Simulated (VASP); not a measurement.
Calculation: LDA (Ceperley-Alder, Perdew-Zunger), VASP's LDA PAW potentials (set 64) (plane waves; VASP 6.6.1).

VASP ran on this input.

**POSCAR**
```
HgSe
1
    0.0000000000     3.0458550000     3.0458550000
    3.0458550000     0.0000000000     3.0458550000
    3.0458550000     3.0458550000     0.0000000000
Hg Se
1 1
Direct
  0.0000000000   0.0000000000   0.0000000000
  0.7500000000   0.7500000000   0.7500000000
```

### INCAR
```
SYSTEM = HgSe
PREC = Accurate; ENCUT = 300; LREAL = .FALSE.
LASPH = .TRUE.
EDIFF = 1E-6; NELM = 100; ALGO = Normal
LMAXMIX = 6
ISMEAR = -1; SIGMA = 0.1
ISIF = 2
LWAVE = .FALSE.; LCHARG = .FALSE.
```

### KPOINTS
```
Automatic
0
Gamma
  9 9 9
```

POTCAR, in this order: Hg Se (LDA.64 set). Program: vasp_std.

Unless said otherwise, spin-orbit coupling is left out, though it shifts the bands of the heavy elements here.

Task: What does the run give for the energy per atom (σ→0), band gap (on the k-mesh)?

Result: 
```json
{
  "energy per atom (σ→0)": "-2.746 eV/atom",
  "band gap (on the k-mesh)": "none (metal, semimetal or under 0.01 eV)"
}
```

File OSZICAR:
```
...
DAV:   7    -0.549686896835E+01    0.17697E-01   -0.12192E-01   960   0.294E+00    0.269E+00
DAV:   8    -0.549331752077E+01    0.35514E-02   -0.17095E-02   970   0.188E+00    0.211E-01
DAV:   9    -0.549301733860E+01    0.30018E-03   -0.17938E-03  1035   0.676E-01    0.660E-02
DAV:  10    -0.549299818810E+01    0.19151E-04   -0.11701E-04   965   0.127E-01    0.295E-02
DAV:  11    -0.549300150820E+01   -0.33201E-05   -0.56015E-05  1000   0.104E-01    0.253E-02
DAV:  12    -0.549299741444E+01    0.40938E-05   -0.14518E-05   985   0.594E-02    0.544E-03
DAV:  13    -0.549299748681E+01   -0.72365E-07   -0.65694E-07   470   0.624E-03
   1 F= -.54929975E+01 E0= -.54918535E+01  d E =-.228788E-02
```

The structure comes from a computed database's HgSe entry; how it stands against other phases isn't given here. The cell was not relaxed at this level. The run is one of a series of settings (GGA removed, POTCAR Hg Se (LDA.64 set) against the base run), some of them coarse on purpose.
